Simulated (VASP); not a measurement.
# Rb4SeS (P4/mmm) in VASP: single point with PBE

Aim: the single point of Rb4SeS with PBE.

Program: VASP 6.6.1. These are calculated values, not measurements. Logs are shortened: lines on timing, memory, paths and dates and some standing lists are left out, and cuts for length are marked.

## Step 1: The cell of the first run

The structure is tetragonal, space group P4/mmm (No. 123). The conventional cell has a = 5.639 Å, b = 5.639 Å, c = 7.969 Å, α = 90.00°, β = 90.00°, γ = 90.00°. Within 4.5 Å of Rb (site symmetry 2mm) lie 2 S at 3.42 Å and 2 Se at 3.48 Å and 6 Rb at 3.88 to 4.09 Å. Within 4.5 Å of S (site symmetry 4/mmm) lie 8 Rb at 3.42 Å. Se (site symmetry 4/mmm) has 8 Rb at 3.48 Å within 4.6 Å.

## Step 2: Single point, PBE

Input file INCAR:

```
SYSTEM = Rb4SeS
  PREC = Accurate
  ENCUT = 520
  EDIFF = 1E-7
  ISMEAR = 0
  SIGMA = 0.01
  LREAL = .False.
  LASPH = .True.
  NELM = 80
  ALGO = Normal
  ISIF = 2
  LWAVE = .False.
  LCHARG = .True.
  GGA = PE
  LELF = .True.
  LVHAR = .True.
  NBANDS = 33
```

Input file KPOINTS:

```
Automatic mesh
0
Gamma
  4 4 4
  0 0 0
```

Input file POSCAR:

```
Rb4SeS
1.0
    5.6385696483      0.0000000000      0.0000000000
    0.0000000000      5.6385696483      0.0000000000
    0.0000000000      0.0000000000      7.9692439511
Rb S Se
4 1 1
Direct
    0.5000000000      0.0000000000      0.7432851268
    0.0000000000      0.5000000000      0.2567148732
    0.5000000000      0.0000000000      0.2567148732
    0.0000000000      0.5000000000      0.7432851268
    0.5000000000      0.5000000000      0.5000000000
    0.0000000000      0.0000000000      0.0000000000
```

Potentials or basis: VASP PAW PBE potentials, release 64 (Rb_sv, S, Se).

Command:

```console
$ cat potpaw_PBE.64/Rb_sv/POTCAR potpaw_PBE.64/S/POTCAR potpaw_PBE.64/Se/POTCAR > POTCAR
$ mpirun -np 1 vasp_std > vasp.out
```

OUTCAR:

```text
SYSTEM = Rb4SeS
   PREC = Accurate
   ENCUT = 520
   EDIFF = 1E-7
   ISMEAR = 0
   LREAL = .False.
   LASPH = .True.
   NELM = 80
   ISIF = 2
   GGA = PE

 ion  position               nearest neighbor table
   1  0.500  0.000  0.743-   5 3.42   5 3.42   6 3.48   6 3.48   3 3.88   4 3.99   4 3.99   4 3.99
                             4 3.99   3 4.09   2 5.56   2 5.56   2 5.56   2 5.56   2 5.71   2 5.71
   2  0.000  0.500  0.257-   5 3.42   5 3.42   6 3.48   6 3.48   4 3.88   3 3.99   3 3.99   3 3.99
                             3 3.99   4 4.09   1 5.56   1 5.56   1 5.56   1 5.56   1 5.71   1 5.71
   3  0.500  0.000  0.257-   5 3.42   5 3.42   6 3.48   6 3.48   1 3.88   2 3.99   2 3.99   2 3.99
                             2 3.99   1 4.09   4 5.56   4 5.56   4 5.56   4 5.56   4 5.71   4 5.71
   4  0.000  0.500  0.743-   5 3.42   5 3.42   6 3.48   6 3.48   2 3.88   1 3.99   1 3.99   1 3.99
                             1 3.99   2 4.09   3 5.56   3 5.56   3 5.56   3 5.56   3 5.71   3 5.71
   5  0.500  0.500  0.500-   2 3.42   3 3.42   3 3.42   2 3.42   1 3.42   1 3.42   4 3.42   4 3.42

   6  0.000  0.000  0.000-   1 3.48   4 3.48   4 3.48   1 3.48   2 3.48   3 3.48   2 3.48   3 3.48

  LATTYP: Found a simple tetragonal cell.
 ALAT       =     5.6385696483
 C/A-ratio  =     1.4133449524

  Lattice vectors:

 A1 = (   5.6385696483,   0.0000000000,   0.0000000000)
 A2 = (   0.0000000000,   5.6385696483,   0.0000000000)
 A3 = (   0.0000000000,   0.0000000000,   7.9692439511)

Analysis of symmetry for initial positions (statically):
=====================================================================
 Subroutine PRICEL returns:
 Original cell was already a primitive cell.

 Routine SETGRP: Setting up the symmetry group for a
 simple tetragonal supercell.

 Subroutine GETGRP returns: Found 16 space group operations
 (whereof 16 operations were pure point group operations)
 out of a pool of 16 trial point group operations.

The static configuration has the point symmetry D_4h.

Analysis of symmetry for dynamics (positions and initial velocities):
=====================================================================
 Subroutine PRICEL returns:
 Original cell was already a primitive cell.

 Routine SETGRP: Setting up the symmetry group for a
 simple tetragonal supercell.

 Subroutine GETGRP returns: Found 16 space group operations
 (whereof 16 operations were pure point group operations)
 out of a pool of 16 trial point group operations.

The dynamic configuration has the point symmetry D_4h.

 Subroutine INISYM returns: Found 16 space group operations
 (whereof 16 operations are pure point group operations),
 and found     1 'primitive' translations

----------------------------------------------------------------------------------------

                                     Primitive cell

  volume of cell :     253.3699

  direct lattice vectors                    reciprocal lattice vectors
     5.638569648  0.000000000  0.000000000     0.177349942  0.000000000  0.000000000
     0.000000000  5.638569648  0.000000000     0.000000000  0.177349942  0.000000000
     0.000000000  0.000000000  7.969243951     0.000000000  0.000000000  0.125482418

  length of vectors
     5.638569648  5.638569648  7.969243951     0.177349942  0.177349942  0.125482418

  position of ions in fractional coordinates (direct lattice)
     0.500000000  0.000000000  0.743285127
     0.000000000  0.500000000  0.256714873
     0.500000000  0.000000000  0.256714873
     0.000000000  0.500000000  0.743285127
     0.500000000  0.500000000  0.500000000
     0.000000000  0.000000000  0.000000000

  ion indices of the primitive-cell ions
   primitive index   ion index
                 1           1
                 2           2
                 3           3
                 4           4
                 5           5
                 6           6

----------------------------------------------------------------------------------------

 KPOINTS: Automatic mesh

Automatic generation of k-mesh.
 Grid dimensions read from file:
 generate k-points for:    4    4    4

 Generating k-lattice:

  Cartesian coordinates                     Fractional coordinates (reciprocal lattice)
     0.044337485  0.000000000  0.000000000     0.250000000  0.000000000  0.000000000
     0.000000000  0.044337485  0.000000000     0.000000000  0.250000000  0.000000000
     0.000000000  0.000000000  0.031370604     0.000000000  0.000000000  0.250000000

  Length of vectors
     0.044337485  0.044337485  0.031370604

  Shift w.r.t. Gamma in fractional coordinates (k-lattice)
     0.000000000  0.000000000  0.000000000

 Subroutine IBZKPT returns following result:
 ===========================================

 Found     18 irreducible k-points:

 Following reciprocal coordinates:
            Coordinates               Weight
  0.000000  0.000000  0.000000      1.000000
  0.250000  0.000000  0.000000      4.000000
  0.500000  0.000000  0.000000      2.000000
  0.250000  0.250000  0.000000      4.000000
  0.500000  0.250000  0.000000      4.000000
  0.500000  0.500000  0.000000      1.000000
[... 10 lines left out ...]
  0.500000  0.250000  0.500000      4.000000
  0.500000  0.500000  0.500000      1.000000
   k-points           NKPTS =     18   k-points in BZ     NKDIM =     18   number of bands    NBANDS=     33
   number of dos      NEDOS =    301   number of ions     NIONS =      6
   total plane-waves  NPLWV = 105840
   dimension x,y,z NGX =    42 NGY =   42 NGZ =   60
   dimension x,y,z NGXF=    84 NGYF=   84 NGZF=  120
   ions per type =               4   1   1
   NGX,Y,Z   is equivalent  to a cutoff of  12.38, 12.38, 12.52 a.u.
   NGXF,Y,Z  is equivalent  to a cutoff of  24.77, 24.77, 25.03 a.u.
 SYSTEM =  Rb4SeS
   PREC   = accura    normal or accurate (medium, high low for compatibility)
   ISTART =      0    job   : 0-new  1-cont  2-samecut
   ICHARG =      2    charge: 1-file 2-atom 10-const
   ISPIN  =      1    spin polarized calculation?
   LNONCOLLINEAR =      F non collinear calculations
   LSORBIT =      F    spin-orbit coupling
   LASPH  =      T    aspherical Exc in radial PAW
   ENCUT  =  520.0 eV  38.22 Ry    6.18 a.u.  10.48 10.48 14.82*2*pi/ulx,y,z
   NELM   =     80;   NELMIN=  2; NELMDL= -5     # of ELM steps
   EDIFF  = 0.1E-06   stopping-criterion for ELM
   LREAL  =      F    real-space projection
   EDIFFG = 0.1E-05   stopping-criterion for IOM
   NSW    =      0    number of steps for IOM
   IBRION =     -1    ionic relax: 0-MD 1-quasi-New 2-CG
   NFREE  =      0    steps in history (QN), initial steepest desc. (CG)
   ISIF   =      2    stress and relaxation
   ISYM   =      2    0-nonsym 1-usesym 2-fastsym
   POTIM  = 0.5000    time-step for ionic-motion
   TEBEG  =    0.0;   TEEND  =   0.0 temperature during run
   PSTRESS=    0.0 pullay stress
   NELECT =      48.0000    total number of electrons
   NUPDOWN=      -1.0000    fix difference up-down
   EMIN   =  10.00;   EMAX   =-10.00  energy-range for DOS
   EFERMI =   0.00;   METHOD = LEGACY
   ISMEAR =     0;   SIGMA  =   0.01  broadening in eV -4-tet -1-fermi 0-gaus
   EFERMI_NEDOS =   21; number of points for ismear=-14 and -15
   IALGO  =     38    algorithm
   IMIX   =      4    mixing-type and parameters
     AMIX     =   0.40;   BMIX     =  1.00
     AMIX_MAG =   1.60;   BMIX_MAG =  1.00
  volume/ion in A,a.u.               =      42.23       284.97
  Fermi-wavevector in a.u.,A,eV,Ry     =   0.940236  1.776789 12.028147  0.884044
  Thomas-Fermi vector in A             =   2.067628
   LORBIT       =      0    0 simple, 1 ext, 2 COOP (PROOUT), +10 PAW based schemes
   GGA     = PE    functional components
   LHFCALC =     F    Hartree Fock is set to
   AEXX    =    0.0000 exact exchange contribution
   IVDW    =     0    specifies the selected vdW correction
   LEPSILON=     F    determine dielectric tensor
   LRPA    =     F    only Hartree local field effects (RPA)
 non-spin polarized calculation
 Gauss-broadening in eV      SIGMA  =   0.01
  energy-cutoff  :      520.00
  volume of cell :      253.37
 maximum number of plane-waves:      6857
 NGX is ok and might be reduce to    42
   NGX = 21   NGY = 21   NGZ = 29

 number of electron      47.9999999 magnetization

 Free energy of the ion-electron system (eV)
  ---------------------------------------------------
  ext. energy  EPLUGINS =         0.00000000
  ---------------------------------------------------
  free energy    TOTEN  =       -17.56564530 eV

  energy without entropy =      -17.56564530  energy(sigma->0) =      -17.56564530

 E-fermi :  -0.1596     XC(G=0):  -7.0450

 val. band max:       -0.2158787612   @ k =   0.5000   0.5000   0.0000
 cond. band min:       1.6265127656   @ k =   0.0000   0.0000   0.0000
 fundamental gap:      1.8423915269
 Fermi energy:        -0.1595793889

 k-point     1 :       0.0000    0.0000    0.0000
  band No.  band energies     occupation
      1     -26.5831      2.00000
      2     -26.5521      2.00000
      3     -26.5258      2.00000
      4     -26.4975      2.00000
      5     -11.2871      2.00000
      6     -10.9018      2.00000
[... 25 lines left out ...]
     32       6.2640      0.00000
     33       6.2895      0.00000

 k-point     2 :       0.2500    0.0000    0.0000
  band No.  band energies     occupation
      1     -26.5746      2.00000
      2     -26.5440      2.00000
      3     -26.5340      2.00000
      4     -26.5054      2.00000
      5     -11.2552      2.00000
      6     -10.8817      2.00000
[... 25 lines left out ...]
     32       5.6885      0.00000
     33       5.7704      0.00000

 k-point     3 :       0.5000    0.0000    0.0000
  band No.  band energies     occupation
      1     -26.5542      2.00000
      2     -26.5542      2.00000
      3     -26.5246      2.00000
      4     -26.5246      2.00000
      5     -11.1584      2.00000
      6     -11.0573      2.00000
[... 25 lines left out ...]
     32       5.6412      0.00000
     33       5.8110      0.00000

 k-point     4 :       0.2500    0.2500    0.0000
  band No.  band energies     occupation
      1     -26.5685      2.00000
      2     -26.5398      2.00000
      3     -26.5382      2.00000
      4     -26.5109      2.00000
      5     -11.2658      2.00000
      6     -10.9712      2.00000
[... 25 lines left out ...]
     32       5.8137      0.00000
     33       6.1889      0.00000

 k-point     5 :       0.5000    0.2500    0.0000
  band No.  band energies     occupation
      1     -26.5539      2.00000
      2     -26.5539      2.00000
      3     -26.5244      2.00000
      4     -26.5244      2.00000
      5     -11.2495      2.00000
      6     -11.1380      2.00000
[... 388 lines left out ...]
 k-point    16 :       0.2500    0.2500    0.5000
  band No.  band energies     occupation
      1     -26.5578      2.00000
      2     -26.5489      2.00000
      3     -26.5297      2.00000
      4     -26.5210      2.00000
      5     -11.1480      2.00000
      6     -11.0610      2.00000
[... 25 lines left out ...]
     32       5.6387      0.00000
     33       5.8056      0.00000

 k-point    17 :       0.5000    0.2500    0.5000
  band No.  band energies     occupation
      1     -26.5436      2.00000
      2     -26.5436      2.00000
      3     -26.5349      2.00000
      4     -26.5348      2.00000
      5     -11.2120      2.00000
      6     -11.1087      2.00000
[... 25 lines left out ...]
     32       5.2769      0.00000
     33       6.1904      0.00000

 k-point    18 :       0.5000    0.5000    0.5000
  band No.  band energies     occupation
      1     -26.5434      2.00000
      2     -26.5434      2.00000
      3     -26.5346      2.00000
      4     -26.5346      2.00000
      5     -11.3026      2.00000
      6     -11.1996      2.00000
[... 25 lines left out ...]
     32       5.8978      0.00000
     33       6.2515      0.00000

------------------------ aborting loop because EDIFF is reached ----------------------------------------

  FORCE on cell =-STRESS in cart. coord.  units (eV):
  Direction    XX          YY          ZZ          XY          YZ          ZX
  --------------------------------------------------------------------------------------
  -------------------------------------------------------------------------------------
  Total        0.0407423      0.0407423      0.1122428      0.0000000      0.0000000     -0.0000000
  in kB        0.2576330      0.2576330      0.7097644      0.0000000      0.0000000     -0.0000000
  external PRESSURE =       0.4083435 kB  Pullay stress =       0.0000000 kB

 VOLUME and BASIS-vectors are now :
 -----------------------------------------------------------------------------
  energy-cutoff  :      520.00
  volume of cell :      253.37
      direct lattice vectors                 reciprocal lattice vectors
     5.638569648  0.000000000  0.000000000     0.177349942  0.000000000  0.000000000
     0.000000000  5.638569648  0.000000000     0.000000000  0.177349942  0.000000000
     0.000000000  0.000000000  7.969243951     0.000000000  0.000000000  0.125482418

 POSITION                                       TOTAL-FORCE (eV/Angst)
 -----------------------------------------------------------------------------------
      2.81928      0.00000      5.92342        -0.000000      0.000000      0.003719
      0.00000      2.81928      2.04582        -0.000000     -0.000000     -0.003719
      2.81928      0.00000      2.04582         0.000000      0.000000     -0.003719
      0.00000      2.81928      5.92342         0.000000      0.000000      0.003719
      2.81928      2.81928      3.98462         0.000000      0.000000      0.000000
      0.00000      0.00000      0.00000         0.000000      0.000000      0.000000
 -----------------------------------------------------------------------------------
    total drift:                                0.000000     -0.000000     -0.000000

  FREE ENERGIE OF THE ION-ELECTRON SYSTEM (eV)
  ---------------------------------------------------
  free  energy   TOTEN  =       -17.5656453024 eV

  energy  without entropy=      -17.5656453024  energy(sigma->0) =      -17.56564530
```

Run time: 78 s. Hardware: 1 thread of AMD EPYC 9R45 (Zen 5), shared host; peak memory 0.34 GiB.

What came out:

| Item | Value |
| --- | --- |
| Free energy | -17.5656 eV |
| Pressure | 0.0 GPa |
| Largest force | 0.004 eV/Å |
| Band gap on the k mesh | 1.84 eV, indirect (least direct gap 1.86 eV) |

Forces in eV/Å, atoms in the order of the input:
```
Rb   0.000  0.000  0.004
Rb   0.000  0.000 -0.004
Rb   0.000  0.000 -0.004
Rb   0.000  0.000  0.004
S    0.000  0.000  0.000
Se   0.000  0.000  0.000
```

A k mesh can miss the band edges. A hybrid or GW would open this gap; PBE tends to underestimate it.
